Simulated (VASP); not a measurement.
A VASP calculation is set up with these files.

KPOINTS:
```
Automatic mesh
0
Gamma
5 5 5
0 0 0
```

### POSCAR
```
SrTe
1
    0.0000000000     3.3300000000     3.3300000000
    3.3300000000     0.0000000000     3.3300000000
    3.3300000000     3.3300000000     0.0000000000
Sr Te
1 1
Direct
 -0.0105105105   0.0105105105   0.0255255255
  0.5000000000   0.5000000000   0.5000000000
```

**INCAR**
```
SYSTEM = SrTe
PREC = Accurate
ENCUT = 400
EDIFF = 1E-6
NELM = 100
ALGO = Normal
LREAL = .FALSE.
LASPH = .TRUE.
ISMEAR = 0
SIGMA = 0.05
GGA = PE
LMAXMIX = 4
LWAVE = .FALSE.
LCHARG = .FALSE.
ISIF = 2
IBRION = 2
NSW = 2
EDIFFG = -0.01
```

POTCAR, in this order: Sr_sv Te (PBE.64 set). Program: vasp_std.

Output of the run:

**standard output**
```
 POSCAR found type information on POSCAR SrTe
 POSCAR found :  2 types and       2 ions
 Reading from existing POTCAR
 Reading from existing POTCAR
 LDA part: xc-table for (Slater+PW92), standard interpolation
 POSCAR, INCAR and KPOINTS ok, starting setup
 WAVECAR not read
 entering main loop
       N       E                     dE             d eps       ncg     rms          rms(c)
DAV:   1     0.600695494075E+02    0.60070E+02   -0.60472E+03   936   0.941E+02
DAV:   2    -0.439856075725E+01   -0.64468E+02   -0.60817E+02  1132   0.187E+02
DAV:   3    -0.820457412974E+01   -0.38060E+01   -0.37863E+01  1436   0.406E+01
DAV:   4    -0.832814010829E+01   -0.12357E+00   -0.12348E+00  1324   0.722E+00
DAV:   5    -0.833018801175E+01   -0.20479E-02   -0.20478E-02  1364   0.945E-01    0.155E+01
DAV:   6    -0.823088196260E+01    0.99306E-01   -0.19254E-01  1168   0.255E+00    0.932E+00
DAV:   7    -0.823455648981E+01   -0.36745E-02   -0.21783E-01  1304   0.307E+00    0.941E-01
DAV:   8    -0.823395981902E+01    0.59667E-03   -0.25779E-02  1140   0.813E-01    0.292E-01
DAV:   9    -0.823421537909E+01   -0.25556E-03   -0.91067E-04  1252   0.242E-01    0.899E-02
DAV:  10    -0.823440714587E+01   -0.19177E-03   -0.15769E-04  1116   0.878E-02    0.201E-02
DAV:  11    -0.823443265435E+01   -0.25508E-04   -0.28360E-05  1220   0.362E-02    0.275E-02
DAV:  12    -0.823443333960E+01   -0.68525E-06   -0.17703E-06  1192   0.811E-03
   1 F= -.82344333E+01 E0= -.82344333E+01  d E =-.823443E+01
 curvature:   0.00 expect dE= 0.000E+00 dE for cont linesearch  0.000E+00
 trial: gam= 0.00000 g(F)=  0.120E-01 g(S)=  0.000E+00 ort = 0.000E+00 (trialstep = 0.100E+01)
 search vector abs. value=  0.120E-01
 bond charge predicted
       N       E                     dE             d eps       ncg     rms          rms(c)
DAV:   1    -0.824356019051E+01   -0.91275E-02   -0.67423E-01   936   0.647E+00    0.441E-01
DAV:   2    -0.824479404319E+01   -0.12339E-02   -0.18680E-02  1200   0.118E+00    0.291E-01
DAV:   3    -0.824475633526E+01    0.37708E-04   -0.90046E-04  1476   0.164E-01    0.135E-01
DAV:   4    -0.824475031125E+01    0.60240E-05   -0.69415E-05  1204   0.593E-02    0.241E-02
DAV:   5    -0.824475254383E+01   -0.22326E-05   -0.10515E-05  1500   0.199E-02    0.130E-02
DAV:   6    -0.824475259191E+01   -0.48072E-07   -0.23441E-07   836   0.418E-03
   2 F= -.82447526E+01 E0= -.82447526E+01  d E =-.103193E-01
 trial-energy change:   -0.010319  1 .order   -0.010330   -0.011955   -0.008705
 step:   3.6784(harm=  3.6784)  dis= 0.05806  next Energy=    -8.256422 (dE=-0.220E-01)
```

### OUTCAR
```
------------------------ aborting loop because EDIFF is reached ----------------------------------------
  FORCE on cell =-STRESS in cart. coord.  units (eV):
  Direction    XX          YY          ZZ          XY          YZ          ZX
  --------------------------------------------------------------------------------------
  Total        0.5928675      0.4722604      0.4459324     -0.0150197      0.0000000      0.0000000
  in kB       12.8619125     10.2454122      9.6742409     -0.3258432      0.0000000      0.0000000
  external PRESSURE =      10.9271885 kB  Pullay stress =       0.0000000 kB
  volume of cell :       73.85
      direct lattice vectors                 reciprocal lattice vectors
     0.000000000  3.330000000  3.330000000    -0.150150150  0.150150150  0.150150150
     3.330000000  0.000000000  3.330000000     0.150150150 -0.150150150  0.150150150
     3.330000000  3.330000000  0.000000000     0.150150150  0.150150150 -0.150150150
 POSITION                                       TOTAL-FORCE (eV/Angst)
 -----------------------------------------------------------------------------------
      0.10422      3.37374      3.33000        -0.236952     -0.097785      0.000000
      3.34578      3.33626      3.33000         0.236952      0.097785      0.000000
 -----------------------------------------------------------------------------------
    total drift:                               -0.000249     -0.000095     -0.000000
  FREE ENERGIE OF THE ION-ELECTRON SYSTEM (eV)
  ---------------------------------------------------
  free  energy   TOTEN  =        -8.2447525919 eV

  energy  without entropy=       -8.2447525919  energy(sigma->0) =       -8.24475259
```
(Selected blocks of OUTCAR.)

Task: From input and log, find the fault in this run and mend it.

Result: The cause: NSW is too small for the relaxation to finish. The run did not converge; its last values are not results. Against the sound run, the energy per atom (σ→0) goes up by 0.006 eV/atom; the pressure increases by 0.09 GPa; the largest force goes up by 0.250 eV/Å; the band gap rises by 0.02 eV. To mend it, set NSW = 40.

The mended run (PBE GGA, plane waves, VASP's PBE PAW potentials (set 64)) converges, and its OSZICAR ends with
```
   4 F= -.82569596E+01 E0= -.82569596E+01  d E =-.225262E-01
```

The compound is SrTe in the rock salt structure. In the starting cell atoms are displaced from their ideal sites.
